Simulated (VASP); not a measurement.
OSZICAR of a VASP run on V (bcc):

OSZICAR:
```
       N       E                     dE             d eps       ncg     rms          rms(c)
DAV:   1     0.823084622699E+02    0.82308E+02   -0.72441E+03  3300   0.140E+03
DAV:   2    -0.887691976847E+01   -0.91185E+02   -0.89338E+02  3410   0.364E+02
DAV:   3    -0.102657911724E+02   -0.13889E+01   -0.13716E+01  3442   0.530E+01
DAV:   4    -0.102740948235E+02   -0.83037E-02   -0.83027E-02  3338   0.436E+00
DAV:   5    -0.102741946099E+02   -0.99786E-04   -0.99786E-04  3424   0.466E-01    0.197E+01
DAV:   6    -0.899706520286E+01    0.12771E+01   -0.49417E+00  3314   0.339E+01    0.236E+00
DAV:   7    -0.897682872777E+01    0.20236E-01   -0.24850E-02  3326   0.207E+00    0.111E+00
DAV:   8    -0.896915669226E+01    0.76720E-02   -0.66261E-03  3318   0.145E+00    0.849E-02
DAV:   9    -0.896917441297E+01   -0.17721E-04   -0.14538E-04  3326   0.200E-01    0.327E-02
DAV:  10    -0.896917758757E+01   -0.31746E-05   -0.95455E-06  3316   0.395E-02    0.998E-04
DAV:  11    -0.896917815232E+01   -0.56476E-06   -0.50440E-08  1674   0.361E-03
   1 F= -.81690227E+01 E0= -.81686535E+01  d E =-.816902E+01
```

**Question.** Which electronic solver shows in the log?

**Answer.** It is blocked Davidson (ALGO = Normal, or the opening steps of other solvers). The INCAR had ALGO = Normal.

**Question.** How was spin treated?

**Answer.** Without spin polarisation: there is no mag entry.

**Question.** Can the final energy be trusted as converged?

**Answer.** The calculation finished and met its thresholds. It stopped with EDIFF = 1E-6, NELM = 100, NSW = 40 and EDIFFG = -0.02 after 1 ionic step (PBE GGA, plane waves, VASP's PBE PAW potentials (set 64)).

The compound is V in the bcc structure. This run relaxes it under an external pressure of 10 GPa, so F and E0 in the last line include the pV term and are enthalpies, which is why they lie above the energy of the last electronic step. The run is not spin-polarised, so no magnetic state was tried.
